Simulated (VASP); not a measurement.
Input of a VASP 6.6.1 run:

The input INCAR:

```
SYSTEM = NaCr
  PREC = Accurate
  ENCUT = 600
  EDIFF = 1E-6
  ISMEAR = 1
  SIGMA = 0.2
  LREAL = .FALSE.
  LASPH = .TRUE.
  NELM = 150
  ALGO = Fast
  ISIF = 3
  LWAVE = .FALSE.
  LCHARG = .FALSE.
  ISPIN = 2
  MAGMOM = 0 3
  LORBIT = 11
  LMAXMIX = 4
  GGA = PE
  IBRION = 2
  NSW = 40
  EDIFFG = -0.01
```

KPOINTS

```
regular mesh
0
G
  8 8 8
  0 0 0
```

File POSCAR:

```
NaCr
1.0
    3.2638326300      0.0000000000      0.0000000000
    0.0000000000      3.2638326300      0.0000000000
    0.0000000000      0.0000000000      3.2638326300
Na Cr
1 1
Direct
    0.5000000000      0.5000000000      0.5000000000
    0.0000000000      0.0000000000      0.0000000000
```

Potentials or basis: VASP PAW PBE potentials, release 64 (Na_pv, Cr_pv).

The run is started by

```sh
$ cat potpaw_PBE.64/Na_pv/POTCAR potpaw_PBE.64/Cr_pv/POTCAR > POTCAR
$ mpirun -np 1 vasp_std > vasp.out
```

Question: Estimate the site moments.

Answer: Na +0.01; Cr +4.14 μB.

Question: What does it give for the net moment?

Answer: 4.94 μB per cell.

Step by step:
```csv
step,energy change (eV),largest force (eV/Å),pressure (GPa),volume (Å³)
1,0.0000,0.0000,15.50,34.77
2,-0.4577,0.0000,3.38,43.94
3,-0.5207,0.0000,1.09,47.81
4,-0.4882,0.0000,-1.95,56.22
5,-0.5283,0.0000,-0.10,50.41
6,-0.5283,0.0000,0.02,50.06
```

Caveat: the volume moved by over 15 % at a fixed basis, so the end points are rough.

Run time: the PBE cell relaxation behind this (2 atoms in its input) took 5.8 min on one MPI rank of Intel Xeon Platinum 8175M (Skylake/Cascade Lake). The host was shared with other jobs, which can slow a run.
